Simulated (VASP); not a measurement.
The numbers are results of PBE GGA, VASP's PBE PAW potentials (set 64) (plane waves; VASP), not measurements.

VASP ran on this input.

**INCAR**
```
ISMEAR  =  2
LWAVE  =  F
EDIFF  =  1E-6   ! SCF stop (eV)
PREC  =  Accurate
SYSTEM  =  ZnCr3C
LREAL  =  F   ! projection in real space or not
GGA  =  PE   ! PBE
ISPIN  =  2   ! spin-polarised
SIGMA  =  0.05
ALGO  =  Normal   ! blocked Davidson
NELM  =  100   ! most electronic steps
LORBIT  =  10
LASPH  =  T
MAGMOM  =  0.0 0.0 3.0 3.0 3.0
LMAXMIX  =  4
LCHARG  =  F
ISIF  =  2   ! forces and stress, cell fixed
ENCUT  =  520   ! plane-wave cut-off (eV)
```

**KPOINTS**
```
Automatic mesh
0
Gamma
5 5 5
0 0 0
```

### POSCAR
```
ZnCr3C
1
    3.9941610000     0.0000000000     0.0000000000
    0.0000000000     3.9941610000     0.0000000000
    0.0000000000     0.0000000000     3.9941610000
Zn C Cr
1 1 3
Direct
  0.0000000000   0.0000000000   0.0000000000
  0.5000000000   0.5000000000   0.5000000000
  0.0000000000   0.5000000000   0.5000000000
  0.5000000000   0.5000000000   0.0000000000
  0.5000000000   0.0000000000   0.5000000000
```

POTCAR, in this order: Zn C Cr_pv (PBE.64 set). Program: vasp_std.

What VASP printed:

### OUTCAR
```
 ion  position               nearest neighbor table
   1  0.000  0.000  0.000-   3 2.82   4 2.82   5 2.82   3 2.82   5 2.82   3 2.82   4 2.82   3 2.82
                             4 2.82   5 2.82   5 2.82   4 2.82
   2  0.500  0.500  0.500-   3 2.00   4 2.00   5 2.00   4 2.00   5 2.00   3 2.00
   3  0.000  0.500  0.500-   2 2.00   2 2.00   4 2.82   5 2.82   1 2.82   4 2.82   1 2.82   5 2.82
                             1 2.82   1 2.82   4 2.82   5 2.82   4 2.82   5 2.82
   4  0.500  0.500  0.000-   2 2.00   2 2.00   3 2.82   5 2.82   1 2.82   3 2.82   5 2.82   1 2.82
                             5 2.82   5 2.82   1 2.82   3 2.82   3 2.82   1 2.82
   5  0.500  0.000  0.500-   2 2.00   2 2.00   3 2.82   4 2.82   1 2.82   4 2.82   1 2.82   3 2.82
                             4 2.82   4 2.82   1 2.82   3 2.82   1 2.82   3 2.82
  LATTYP: Found a simple cubic cell.
 ALAT       =     3.9941610000
 Subroutine PRICEL returns:
 Original cell was already a primitive cell.
 Subroutine GETGRP returns: Found 48 space group operations
The static configuration has the point symmetry O_h .
The dynamic configuration has the point symmetry O_h .
The overall configuration has the point symmetry O_h .
 Subroutine INISYM returns: Found 48 space group operations
 Subroutine IBZKPT returns following result:
 Found     10 irreducible k-points:

 Following reciprocal coordinates:
            Coordinates               Weight
  0.000000  0.000000  0.000000      1.000000
...
```

### OSZICAR
```
       N       E                     dE             d eps       ncg     rms          rms(c)
DAV:   1     0.573635685061E+03    0.57364E+03   -0.28170E+04  1464   0.186E+03
DAV:   2     0.234561317973E+01   -0.57129E+03   -0.55150E+03  1440   0.515E+02
DAV:   3    -0.441910488369E+02   -0.46537E+02   -0.44741E+02  1556   0.155E+02
DAV:   4    -0.461185508003E+02   -0.19275E+01   -0.19027E+01  1636   0.295E+01
DAV:   5    -0.461690655025E+02   -0.50515E-01   -0.50487E-01  1744   0.450E+00    0.299E+01
DAV:   6    -0.389059041039E+02    0.72632E+01   -0.64022E+01  1784   0.635E+01    0.145E+01
DAV:   7    -0.379636816073E+02    0.94222E+00   -0.12165E+01  1636   0.323E+01    0.654E+00
DAV:   8    -0.379116498937E+02    0.52032E-01   -0.78956E-01  1636   0.751E+00    0.270E+00
DAV:   9    -0.378757795628E+02    0.35870E-01   -0.16820E-01  1612   0.298E+00    0.167E+00
DAV:  10    -0.378991836375E+02   -0.23404E-01   -0.22155E-02  1820   0.119E+00    0.246E+00
DAV:  11    -0.378769078365E+02    0.22276E-01   -0.41004E-03  1724   0.461E-01    0.205E+00
DAV:  12    -0.378583961706E+02    0.18512E-01   -0.14338E-02  1696   0.724E-01    0.775E-01
DAV:  13    -0.378527623572E+02    0.56338E-02   -0.64397E-03  1724   0.486E-01    0.969E-01
DAV:  14    -0.378467646551E+02    0.59977E-02   -0.40242E-03  1692   0.372E-01    0.847E-01
DAV:  15    -0.378474548487E+02   -0.69019E-03   -0.36869E-04  1664   0.128E-01    0.809E-01
DAV:  16    -0.378389647818E+02    0.84901E-02   -0.32499E-03  1628   0.374E-01    0.979E-01
DAV:  17    -0.378493993125E+02   -0.10435E-01   -0.55839E-03  1624   0.549E-01    0.806E-01
DAV:  18    -0.378704594959E+02   -0.21060E-01   -0.41507E-02  1700   0.134E+00    0.138E+00
DAV:  19    -0.379170266306E+02   -0.46567E-01   -0.37487E-02  1740   0.115E+00    0.151E+00
DAV:  20    -0.378694022350E+02    0.47624E-01   -0.30284E-02  1664   0.122E+00    0.138E+00
DAV:  21    -0.378730443015E+02   -0.36421E-02   -0.33765E-03  1712   0.385E-01    0.186E+00
DAV:  22    -0.378686992923E+02    0.43450E-02   -0.13114E-03  1612   0.274E-01    0.121E+00
DAV:  23    -0.378596114124E+02    0.90879E-02   -0.73347E-03  1696   0.563E-01    0.659E-01
DAV:  24    -0.378975080935E+02   -0.37897E-01   -0.32523E-02  1612   0.123E+00    0.212E+00
DAV:  25    -0.379155951986E+02   -0.18087E-01   -0.11798E-02  1724   0.609E-01    0.135E+00
DAV:  26    -0.379224173206E+02   -0.68221E-02   -0.48094E-03  1704   0.431E-01    0.729E-01
DAV:  27    -0.378853069999E+02    0.37110E-01   -0.24976E-02  1596   0.103E+00    0.222E+00
DAV:  28    -0.378861072663E+02   -0.80027E-03   -0.13696E-03  1688   0.213E-01    0.222E+00
DAV:  29    -0.378787916549E+02    0.73156E-02   -0.75439E-04  1760   0.177E-01    0.197E+00
DAV:  30    -0.378687267155E+02    0.10065E-01   -0.17754E-03  1680   0.273E-01    0.106E+00
DAV:  31    -0.378653372220E+02    0.33895E-02   -0.11280E-03  1744   0.211E-01    0.670E-01
DAV:  32    -0.378661441825E+02   -0.80696E-03   -0.10164E-04  1664   0.796E-02    0.721E-01
DAV:  33    -0.378649180880E+02    0.12261E-02   -0.10266E-04  1692   0.777E-02    0.654E-01
DAV:  34    -0.378561931104E+02    0.87250E-02   -0.83876E-03  1616   0.582E-01    0.679E-01
DAV:  35    -0.378643212700E+02   -0.81282E-02   -0.71783E-03  1580   0.614E-01    0.594E-01
DAV:  36    -0.378644326245E+02   -0.11135E-03   -0.71493E-04  1632   0.197E-01    0.578E-01
DAV:  37    -0.378546833161E+02    0.97493E-02   -0.89559E-03  1608   0.632E-01    0.911E-01
DAV:  38    -0.378528657461E+02    0.18176E-02   -0.96917E-04  1908   0.164E-01    0.100E+00
DAV:  39    -0.378528095919E+02    0.56154E-04   -0.28105E-05  1860   0.302E-02    0.101E+00
DAV:  40    -0.378582917612E+02   -0.54822E-02   -0.20477E-03  1612   0.312E-01    0.808E-01
DAV:  41    -0.378672955194E+02   -0.90038E-02   -0.92118E-03  1648   0.600E-01    0.979E-01
DAV:  42    -0.378777895770E+02   -0.10494E-01   -0.37496E-03  1780   0.332E-01    0.204E+00
DAV:  43    -0.378995887780E+02   -0.21799E-01   -0.53374E-03  1628   0.450E-01    0.186E+00
DAV:  44    -0.379178165710E+02   -0.18228E-01   -0.97019E-03  1672   0.582E-01    0.997E-01
DAV:  45    -0.379133661558E+02    0.44504E-02   -0.22952E-02  1636   0.910E-01    0.132E+00
DAV:  46    -0.379139600644E+02   -0.59391E-03   -0.34583E-03  1784   0.349E-01    0.143E+00
DAV:  47    -0.379133664484E+02    0.59362E-03   -0.68664E-04  1848   0.127E-01    0.152E+00
DAV:  48    -0.379231724101E+02   -0.98060E-02   -0.34648E-03  1740   0.354E-01    0.823E-01
DAV:  49    -0.379258273427E+02   -0.26549E-02   -0.10595E-03  1764   0.175E-01    0.472E-01
DAV:  50    -0.379266219076E+02   -0.79456E-03   -0.17737E-04  1796   0.818E-02    0.293E-01
DAV:  51    -0.379253953882E+02    0.12265E-02   -0.45253E-04  1608   0.136E-01    0.580E-01
DAV:  52    -0.379271426030E+02   -0.17472E-02   -0.12131E-03  1704   0.222E-01    0.135E-01
DAV:  53    -0.379271864839E+02   -0.43881E-04   -0.10997E-04  1624   0.560E-02    0.114E-01
DAV:  54    -0.379271833707E+02    0.31133E-05   -0.56385E-06  1512   0.163E-02    0.117E-01
DAV:  55    -0.379253288343E+02    0.18545E-02   -0.14207E-03  1580   0.236E-01    0.628E-01
DAV:  56    -0.379266853204E+02   -0.13565E-02   -0.35960E-04  1564   0.136E-01    0.357E-01
DAV:  57    -0.379252980568E+02    0.13873E-02   -0.34014E-04  1572   0.124E-01    0.642E-01
DAV:  58    -0.379265349817E+02   -0.12369E-02   -0.24085E-04  1580   0.106E-01    0.406E-01
DAV:  59    -0.379262750795E+02    0.25990E-03   -0.27885E-05  1552   0.409E-02    0.475E-01
DAV:  60    -0.379268287521E+02   -0.55367E-03   -0.93887E-05  1588   0.607E-02    0.332E-01
DAV:  61    -0.379271257139E+02   -0.29696E-03   -0.11102E-04  1672   0.587E-02    0.218E-01
DAV:  62    -0.379271709724E+02   -0.45258E-04   -0.18229E-05  1684   0.212E-02    0.199E-01
DAV:  63    -0.379271830792E+02   -0.12107E-04   -0.46218E-06  1448   0.129E-02    0.191E-01
DAV:  64    -0.379271822890E+02    0.79016E-06   -0.61631E-07   760   0.515E-03
   1 F= -.37927182E+02 E0= -.37927093E+02  d E =-.357214E-03  mag=     6.3083
```

### OUTCAR
```
------------------------ aborting loop because EDIFF is reached ----------------------------------------
  FORCE on cell =-STRESS in cart. coord.  units (eV):
  Direction    XX          YY          ZZ          XY          YZ          ZX
  --------------------------------------------------------------------------------------
  Total       -3.5364084     -3.5364084     -3.5364084     -0.0000000      0.0000000     -0.0000000
  in kB      -88.9193541    -88.9193541    -88.9193541     -0.0000000      0.0000000     -0.0000000
  external PRESSURE =     -88.9193541 kB  Pullay stress =       0.0000000 kB
  volume of cell :       63.72
      direct lattice vectors                 reciprocal lattice vectors
     3.994161000  0.000000000  0.000000000     0.250365471  0.000000000  0.000000000
     0.000000000  3.994161000  0.000000000     0.000000000  0.250365471  0.000000000
     0.000000000  0.000000000  3.994161000     0.000000000  0.000000000  0.250365471
 POSITION                                       TOTAL-FORCE (eV/Angst)
 -----------------------------------------------------------------------------------
      0.00000      0.00000      0.00000         0.000000      0.000000      0.000000
      1.99708      1.99708      1.99708         0.000000      0.000000      0.000000
      0.00000      1.99708      1.99708         0.000000      0.000000      0.000000
      1.99708      1.99708      0.00000         0.000000      0.000000      0.000000
      1.99708      0.00000      1.99708         0.000000      0.000000      0.000000
 -----------------------------------------------------------------------------------
    total drift:                                0.000000      0.000000     -0.000000
  FREE ENERGIE OF THE ION-ELECTRON SYSTEM (eV)
  ---------------------------------------------------
  free  energy   TOTEN  =       -37.9271822890 eV

  energy  without entropy=      -37.9268250750  energy(sigma->0) =      -37.92709299

 total charge

# of ion       s       p       d       tot
------------------------------------------
    1        0.586   0.499   9.704  10.790
    2        0.896   1.569   0.000   2.466
    3        0.311   6.322   4.152  10.786
    4        0.311   6.322   4.152  10.786
    5        0.311   6.322   4.152  10.786
--------------------------------------------------
tot          2.416  21.035  22.162  45.612

 magnetization (x)

# of ion       s       p       d       tot
------------------------------------------
    1       -0.046  -0.066   0.048  -0.065
    2       -0.019  -0.116   0.000  -0.135
    3        0.010   0.014   2.051   2.075
    4        0.010   0.014   2.051   2.075
    5        0.010   0.014   2.051   2.075
--------------------------------------------------
tot         -0.035  -0.138   6.199   6.026
```
(Selected blocks of OUTCAR.)

The moments were started parallel, and other spin orders were not tried in this run.

The structure was generated: ZnCr3C was put into the cubic-perovskite type (Pm-3m), which need not be its known phase. The cell was not relaxed at this level. The k-mesh is coarse (spacing up to 0.31 per Å, 2π included), so the numbers may not be converged in it. The run is one of a series of settings (ISMEAR = 2 against the base run), some of them coarse on purpose.
